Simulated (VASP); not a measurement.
Level of theory: PBE GGA, VASP's PBE PAW potentials (set 64) (plane waves; VASP 6.6.1).

VASP ran on this input.

**POSCAR**
```
Mg2Ge
1
    0.0000000000     3.1420860000     3.1914860000
    3.1297450000     0.0000000000     3.1914860000
    3.1297450000     3.1420860000     0.0000000000
Mg Ge
2 1
Direct
  0.2500000000   0.2500000000   0.2500000000
  0.7500000000   0.7500000000   0.7500000000
 -0.0068910000   0.0068910000   0.0068910000
```

**KPOINTS**
```
Automatic
0
G
  6 6 6
```

INCAR:
```
SYSTEM = Mg2Ge
PREC = Accurate; ENCUT = 400; LREAL = .FALSE.
LASPH = .TRUE.
EDIFF = 1E-6; NELM = 100; ALGO = Normal
LMAXMIX = 4
ISMEAR = 0; SIGMA = 0.05
GGA = PE
ISIF = 2
LWAVE = .FALSE.; LCHARG = .FALSE.
```

POTCAR, in this order: Mg Ge_d (PBE.64 set). Program: vasp_std.

Q: What will the output report for the number of irreducible k-points (NKPTS), number of bands (NBANDS), largest plane-wave count, number of space-group operations, FFT grid (NGX, NGY, NGZ)?

A: 
- number of irreducible k-points (NKPTS) = 46
- number of bands (NBANDS) = 13
- largest plane-wave count = 1163
- number of space-group operations = 4
- FFT grid (NGX, NGY, NGZ) = 30 × 30 × 30

The compound is Mg2Ge in the antifluorite structure. The cell was not relaxed at this level, atoms are displaced from their ideal sites.
